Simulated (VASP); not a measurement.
These are PBE0 hybrid, VASP's PBE PAW potentials (set 64) (plane waves; VASP) values and carry that method's errors.

A VASP calculation is set up with these files.

INCAR:
```
# general
SYSTEM   = MgI2
PREC     = Accurate
ENCUT    = 270
LREAL    = .FALSE.
LASPH    = .TRUE.
ISYM     = 3

# electronic loop
EDIFF    = 1E-6
NELM     = 100
ALGO     = Normal
LMAXMIX  = 4

# smearing
ISMEAR   = 0
SIGMA    = 0.01

# functional
GGA      = PE
LHFCALC  = .TRUE.
AEXX     = 0.25
HFRCUT   = -1
PRECFOCK = Fast

# ions
ISIF     = 2

# output
LWAVE    = .FALSE.
LCHARG   = .FALSE.
```

File KPOINTS:
```
Automatic mesh
0
Gamma
 5 5 3
```

File POSCAR:
```
MgI2
1
    4.1948410000     0.0000000000     0.0000000000
   -2.0974200000     3.6328380000     0.0000000000
    0.0000000000     0.0000000000     7.1043090000
Mg I
1 2
Direct
  0.0000000000   0.0000000000   0.0000000000
  0.3333330000   0.6666670000   0.2340800000
  0.6666670000   0.3333330000   0.7659200000
```

POTCAR, in this order: Mg I (PBE.64 set). Program: vasp_std.

Output of the run:

OSZICAR:
```
       N       E                     dE             d eps       ncg     rms          rms(c)
DAV:   1    -0.244644291787E+04   -0.24464E+04   -0.40612E+03   288   0.597E+02
DAV:   2    -0.251309202193E+04   -0.66649E+02   -0.61990E+02   420   0.130E+02
DAV:   3    -0.251808604029E+04   -0.49940E+01   -0.49793E+01   360   0.424E+01
DAV:   4    -0.251819251621E+04   -0.10648E+00   -0.10646E+00   412   0.802E+00
DAV:   5    -0.100004792186E+02    0.25082E+04   -0.71269E+00   292   0.166E+01    0.628E+00
DAV:   6    -0.989610887525E+01    0.10437E+00   -0.74070E-01   324   0.504E+00    0.581E+00
DAV:   7    -0.987859206456E+01    0.17517E-01   -0.11221E-01   352   0.191E+00    0.415E+00
DAV:   8    -0.987223699426E+01    0.63551E-02   -0.12746E-02   348   0.705E-01    0.265E+00
DAV:   9    -0.986854656405E+01    0.36904E-02   -0.19687E-03   348   0.319E-01    0.158E+00
DAV:  10    -0.986705458256E+01    0.14920E-02   -0.85731E-04   344   0.212E-01    0.895E-01
DAV:  11    -0.986654255246E+01    0.51203E-03   -0.31498E-04   336   0.128E-01    0.495E-01
DAV:  12    -0.986636535349E+01    0.17720E-03   -0.99249E-05   336   0.740E-02    0.272E-01
DAV:  13    -0.986630281449E+01    0.62539E-04   -0.33779E-05   336   0.445E-02    0.151E-01
DAV:  14    -0.986628123156E+01    0.21583E-04   -0.12860E-05   336   0.279E-02    0.837E-02
DAV:  15    -0.986627406884E+01    0.71627E-05   -0.50454E-06   340   0.176E-02    0.466E-02
DAV:  16    -0.986627177358E+01    0.22953E-05   -0.18094E-06   240   0.111E-02    0.265E-02
DAV:  17    -0.986627109371E+01    0.67987E-06   -0.10102E-06   216   0.898E-03
   1 F= -.98662711E+01 E0= -.98662711E+01  d E =-.310663E-19
```

### OUTCAR
```
------------------------ aborting loop because EDIFF is reached ----------------------------------------
  FORCE on cell =-STRESS in cart. coord.  units (eV):
  Direction    XX          YY          ZZ          XY          YZ          ZX
  --------------------------------------------------------------------------------------
  Total       -0.2853409     -0.2853407     -0.0879802     -0.0000000      0.0000000      0.0000000
  in kB       -4.2227090     -4.2227070     -1.3020034     -0.0000006      0.0000000      0.0000000
  external PRESSURE =      -3.2491398 kB  Pullay stress =       0.0000000 kB
  volume of cell :      108.26
      direct lattice vectors                 reciprocal lattice vectors
     4.194841000  0.000000000  0.000000000     0.238388058  0.137633410  0.000000000
    -2.097420000  3.632838000  0.000000000     0.000000000  0.275266885  0.000000000
     0.000000000  0.000000000  7.104309000     0.000000000  0.000000000  0.140759643
 POSITION                                       TOTAL-FORCE (eV/Angst)
 -----------------------------------------------------------------------------------
      0.00000      0.00000      0.00000        -0.000000      0.000000      0.000000
     -0.00000      2.42189      1.66298        -0.000000      0.000000     -0.110852
      2.09742      1.21094      5.44133         0.000000     -0.000000      0.110852
 -----------------------------------------------------------------------------------
    total drift:                                0.000000      0.000000      0.000000
  FREE ENERGIE OF THE ION-ELECTRON SYSTEM (eV)
  ---------------------------------------------------
  free  energy   TOTEN  =        -9.8662710937 eV

  energy  without entropy=       -9.8662710937  energy(sigma->0) =       -9.86627109

  exchange ACFDT corr.  =         0.00000000  see jH, gK, PRB 81, 115126
```
(Selected blocks of OUTCAR.)

At this cut-off the stress carries a Pulay error, which pulls relaxed volumes low.

The structure comes from a computed database's MgI2 entry; how it stands against other phases isn't given here. The cell was not relaxed at this level. The run is one of a series of settings (ENCUT = 270 against the base run), some of them coarse on purpose.
